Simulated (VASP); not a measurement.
SiO₂ (space group P6_222): the band gap from VASP (plane waves, PAW) at several levels of theory. Gaps are without spin-orbit coupling. Each level names its cell: its own relaxed one, PBE's, or the starting one. A gap is the smallest over the k-mesh and a band path; hybrids may have named points in place of the path, and GW has the mesh alone.

```
level              band gap (eV)
-----------------  -------------
PBEsol (own cell)           5.52
r2SCAN (own cell)           6.29
```

The cell of the PBEsol (own cell) run:

Space group P6₂22 (No. 180); a = 5.0877 Å, b = 5.0877 Å, c = 5.5684 Å, α = 90.00°, β = 90.00°, γ = 120.00°

| atom | site | symmetry | x | y | z |
|---|---|---|---|---|---|
| Si | 3c | 222 | 0.5000 | 0.0000 | 0.0000 |
| O | 6j | ..2 | 0.4165 | 0.2082 | 0.1667 |

Only levels that ran to the end are used. Left out are those held back, those with too coarse a band path, GW runs whose mesh misses a band edge, hybrids' fits of cells that aren't cubic and levels without matching references; a question may draw on a part of the rest.

The structure is ideal β-quartz, the high-temperature form of quartz, relaxed here without thermal motion and with its symmetry kept. On cooling, real quartz distorts to the less symmetric α-quartz, so these gaps aren't those of quartz at room temperature.
